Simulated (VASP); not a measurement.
Calculation: PBE GGA, VASP's PBE PAW potentials (set 64) (plane waves; VASP).

VASP ran on this input.

POSCAR:
```
Ir, (111) planes slid
1
    2.7152900000     0.0000000000     0.0000000000
   -1.3576450000     2.3515100000     0.0000000000
   -0.5091170000    -0.2939390000    19.9532250000
Ir
9
Direct
  0.0000250000   0.0000130000   0.0001000000
  0.6944690000   0.3472350000   0.1112110000
  0.3889140000   0.6944570000   0.2223220000
  1.0833580000   1.0416790000   0.3334330000
  0.7778030000   0.3889010000   0.4445440000
  0.4722470000   0.7361240000   0.5556560000
  1.1666920000   1.0833460000   0.6667670000
  0.8611360000   0.4305680000   0.7778780000
  0.5555810000   0.7777900000   0.8889890000
```

### INCAR
```
# general
SYSTEM  = Ir, (111) planes slid
PREC    = Normal
ENCUT   = 400
LREAL   = Auto
LASPH   = T   # aspherical one-centre terms
SYMPREC = 1E-4

# electronic loop
EDIFF   = 1E-5
NELM    = 100   # most electronic steps
NELMIN  = 4
ALGO    = Normal   # blocked Davidson
LMAXMIX = 6   # l cut-off of mixed one-centre charges

# smearing
ISMEAR  = 1
SIGMA   = 0.1   # width (eV)

# functional
GGA     = PE   # PBE

# ions
IBRION  = 2   # conjugate gradients
NSW     = 0   # most ionic steps
ISIF    = 2
EDIFFG  = -0.03

# output
LWAVE   = T
LCHARG  = F
```

File KPOINTS:
```
Automatic mesh
0
Gamma
14 14 2
0 0 0
```

POTCAR, in this order: Ir (PBE.64 set). Program: vasp_std.

What VASP printed:

**OUTCAR**
```
 ion  position               nearest neighbor table
   1  0.000  0.000  0.000-   9 2.42   2 2.72   2 2.72   2 2.72   9 2.94   9 2.94
   2  0.694  0.347  0.111-   3 2.72   1 2.72   1 2.72   3 2.72   1 2.72   3 2.72
   3  0.389  0.694  0.222-   2 2.72   4 2.72   4 2.72   2 2.72   4 2.72   2 2.72
   4  0.083  0.042  0.333-   5 2.72   3 2.72   3 2.72   5 2.72   3 2.72   5 2.72
   5  0.778  0.389  0.445-   4 2.72   4 2.72   4 2.72   6 2.72   6 2.72   6 2.72
   6  0.472  0.736  0.556-   7 2.72   7 2.72   7 2.72   5 2.72   5 2.72   5 2.72
   7  0.167  0.083  0.667-   6 2.72   8 2.72   8 2.72   6 2.72   8 2.72   6 2.72
   8  0.861  0.431  0.778-   9 2.72   7 2.72   7 2.72   9 2.72   7 2.72   9 2.72
   9  0.556  0.778  0.889-   1 2.42   8 2.72   8 2.72   8 2.72   1 2.94   1 2.94
  LATTYP: Found a base centered monoclinic cell.
 ALAT       =     4.7030201780
 B/A-ratio  =     0.5773502546
 C/A-ratio  =     4.2444817642
 COS(beta)  =    -0.0294500145
 Subroutine PRICEL returns:
 Original cell was already a primitive cell.
 Subroutine GETGRP returns: Found  4 space group operations
The static configuration has the point symmetry C_1h.
 The point group associated with its full space group is C_2h.
The dynamic configuration has the point symmetry C_1h.
 Subroutine INISYM returns: Found  4 space group operations
 Subroutine IBZKPT returns following result:
 Found    114 irreducible k-points:

 Following reciprocal coordinates:
            Coordinates               Weight
  0.000000  0.000000  0.000000      1.000000
  0.071429  0.000000 -0.000000      2.000000
  0.142857  0.000000  0.000000      2.000000
  0.214286  0.000000 -0.000000      2.000000
  0.285714  0.000000  0.000000      2.000000
  0.357143  0.000000 -0.000000      2.000000
  0.428571  0.000000 -0.000000      2.000000
  0.500000  0.000000 -0.000000      1.000000
  0.000000  0.071429 -0.000000      4.000000
  0.071429  0.071429 -0.000000      4.000000
  0.142857  0.071429 -0.000000      4.000000
  0.214286  0.071429  0.000000      4.000000
  0.285714  0.071429  0.000000      4.000000
...
```

### OSZICAR
```
       N       E                     dE             d eps       ncg     rms          rms(c)
DAV:   1     0.798896503219E+03    0.79890E+03   -0.30291E+04 10960   0.137E+03
DAV:   2    -0.232123153712E+02   -0.82211E+03   -0.79312E+03 11056   0.480E+02
DAV:   3    -0.798771076362E+02   -0.56665E+02   -0.53123E+02 14984   0.118E+02
DAV:   4    -0.837549139594E+02   -0.38778E+01   -0.36430E+01 15376   0.281E+01
DAV:   5    -0.839212670217E+02   -0.16635E+00   -0.16155E+00 13864   0.441E+00    0.458E+01
DAV:   6    -0.799358359277E+02    0.39854E+01   -0.88512E+00 14608   0.210E+01    0.197E+01
DAV:   7    -0.103307266626E+03   -0.23371E+02   -0.12115E+02 21080   0.827E+01    0.543E+01
DAV:   8    -0.807232605801E+02    0.22584E+02   -0.43953E+01 20680   0.500E+01    0.202E+01
DAV:   9    -0.796890613706E+02    0.10342E+01   -0.15244E+01 18240   0.227E+01    0.897E+00
DAV:  10    -0.791465528727E+02    0.54251E+00   -0.96541E+00 19312   0.176E+01    0.526E+00
DAV:  11    -0.791762782333E+02   -0.29725E-01   -0.10526E+00 16064   0.617E+00    0.428E+00
DAV:  12    -0.790222537844E+02    0.15402E+00   -0.76627E-01 18616   0.618E+00    0.194E+00
DAV:  13    -0.790000735050E+02    0.22180E-01   -0.11385E-01 18000   0.224E+00    0.718E-01
DAV:  14    -0.790008374478E+02   -0.76394E-03   -0.31474E-02 18168   0.114E+00    0.531E-01
DAV:  15    -0.790006016736E+02    0.23577E-03   -0.41897E-03 16256   0.496E-01    0.420E-01
DAV:  16    -0.790000301505E+02    0.57152E-03   -0.32969E-03 18560   0.405E-01    0.304E-01
DAV:  17    -0.789997578094E+02    0.27234E-03   -0.77544E-04 17952   0.188E-01    0.223E-01
DAV:  18    -0.789997951691E+02   -0.37360E-04   -0.47925E-04 12952   0.992E-02    0.179E-01
DAV:  19    -0.789997763630E+02    0.18806E-04   -0.37974E-04  8752   0.438E-02    0.152E-01
DAV:  20    -0.789997588447E+02    0.17518E-04   -0.57061E-05  7648   0.192E-02    0.140E-01
DAV:  21    -0.789997205166E+02    0.38328E-04   -0.33782E-04  9256   0.562E-02    0.825E-02
DAV:  22    -0.789996967457E+02    0.23771E-04   -0.13097E-04 12008   0.431E-02    0.411E-02
DAV:  23    -0.789996915464E+02    0.51993E-05   -0.16977E-05  7680   0.212E-02
   1 F= -.78999692E+02 E0= -.79000297E+02  d E =0.181763E-02
```

**OUTCAR**
```
------------------------ aborting loop because EDIFF is reached ----------------------------------------
  FORCE on cell =-STRESS in cart. coord.  units (eV):
  Direction    XX          YY          ZZ          XY          YZ          ZX
  --------------------------------------------------------------------------------------
  Total        8.5435321      7.5241376     11.3280839      0.8828208      2.2426594      3.8844009
  in kB      107.4414568     94.6217899    142.4593277     11.1021475     28.2031594     48.8493156
  external PRESSURE =     114.8408581 kB  Pullay stress =       0.0000000 kB
  volume of cell :      127.40
      direct lattice vectors                 reciprocal lattice vectors
     2.715290000  0.000000000  0.000000000     0.368284787  0.212629332  0.012529308
    -1.357645000  2.351510000  0.000000000     0.000000000  0.425258664  0.006264657
    -0.509117000 -0.293939000 19.953225000     0.000000000  0.000000000  0.050117212
 POSITION                                       TOTAL-FORCE (eV/Angst)
 -----------------------------------------------------------------------------------
     -0.00000      0.00000      0.00200         1.135275      0.655451      1.975417
      1.35764      0.78384      2.21902         0.146909      0.084818     -0.018335
      0.00000      1.56767      4.43604         0.052980      0.030588     -0.022403
     -0.00000     -0.00000      6.65306        -0.002527     -0.001459      0.004203
      1.35765      0.78384      8.87009         0.000000     -0.000000      0.000000
     -0.00000      1.56767     11.08713         0.002527      0.001459     -0.004203
      0.00000      0.00000     13.30415        -0.052980     -0.030588      0.022403
      1.35764      0.78384     15.52117        -0.146909     -0.084818      0.018335
      0.00000      1.56767     17.73820        -1.135275     -0.655451     -1.975417
 -----------------------------------------------------------------------------------
    total drift:                                0.000677      0.000220      0.000438
  FREE ENERGIE OF THE ION-ELECTRON SYSTEM (eV)
  ---------------------------------------------------
  free  energy   TOTEN  =       -78.9996915464 eV

  energy  without entropy=      -79.0015091805  energy(sigma->0) =      -79.00029742
```
(Selected blocks of OUTCAR.)

**OUTCAR**
```
 val. band max:       10.3313547267   @ k =   0.3571   0.0000  -0.0000

 cond. band min:      10.3358150938   @ k =   0.2143   0.0714   0.0000


 Fermi energy:        10.3329533459

 k-point     1 :       0.0000    0.0000    0.0000
  band No.  band energies     occupation
      1      -0.7127      2.00000
      2      -0.1809      2.00000
      3      -0.1689      2.00000
      4       1.1523      2.00000
      5       1.1557      2.00000
      6       2.1453      2.00000
      7       2.1976      2.00000
      8       2.3159      2.00000
      9       2.3719      2.00000
     10       5.4082      2.00000
     11       5.9346      2.00000
     12       6.0537      2.00000
     13       6.2327      2.00000
     14       6.4370      2.00000
     15       6.4556      2.00000
     16       6.4576      2.00000
     17       6.4612      2.00000
     18       6.5196      2.00000
     19       6.5254      2.00000
     20       6.5822      2.00000
     21       6.6636      2.00000
     22       6.6655      2.00000
     23       6.7038      2.00000
     24       6.7191      2.00000
     25       6.7621      2.00000
     26       6.7837      2.00000
     27       6.8101      2.00000
     28       6.8611      2.00000
     29       6.9055      2.00000
     30       6.9168      2.00000
     31       6.9550      2.00000
     32       7.0594      2.00000
     33       7.1182      2.00000
     34       7.2132      2.00000
     35       8.8111      2.00000
     36       8.8312      2.00000
     37       9.0954      2.00000
     38       9.1130      2.00000
     39       9.1154      2.00000
     40       9.1203      2.00000
     41       9.1292      2.00000
     42       9.1625      2.00000
     43       9.1859      2.00000
     44       9.2634      2.00000
     45       9.3062      2.00000
     46       9.7218      2.00000
     47       9.8728      2.00000
     48      10.2083      2.07077

 k-point     2 :       0.0714    0.0000   -0.0000
  band No.  band energies     occupation
...
```

Unless said otherwise, spin-orbit coupling is left out, though it shifts the bands of the heavy elements here.

The cell is a supercell, built from Ir (fcc). VASP warned that the highest band is occupied, so more bands are needed.
